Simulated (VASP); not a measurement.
Calculation: PBEsol GGA, VASP's PBE PAW potentials (set 64) (plane waves; VASP 6.6.1). For the alloy's cell: Numerical set-up: 400 eV cut-off, 8×8×16 Γ-centred mesh, tetrahedra with Blöchl corrections, potentials V_sv Mo_sv.

| end member | E (eV/atom) | V (Å³/atom) | gap (eV) |
|---|---|---|---|
| Mo (bcc) | -11.7769 | 15.33 | 0.00 |
| V (bcc) | -9.6347 | 12.86 | 0.00 |

An ordered cell with a fraction 0.75 of the second end member relaxes to

MoV₃ has the trigonal space group R-3m, hexagonal axes (No. 166), Pearson symbol hR4. Cell: a = b = 8.338 Å, c = 2.681 Å, α = β = 90.00°, γ = 120.00°. V on 9d is coordinated by 6 V at 2.568–2.681 Å and 4 V at 2.998 Å and 2 Mo at 2.568 Å and 2 Mo at 2.998 Å. Mo on 3b has 6 V at 2.568 Å and 6 V at 2.998 Å and 2 Mo at 2.681 Å. (Neighbours: up to the widest gap in distance over summed covalent radii, below 1.35, at either atom.)
(The calculation used a cell of 4 atoms; values per cell refer to that cell.)

Estimate the mixing energy, the deviation from a linear volume and the gap.

Its energy is -10.2292 eV/atom, so the mixing energy is -59 meV/atom. The volume of 13.45 Å³/atom lies -0.2 % from the linear mean. The cell is without a gap at this level.
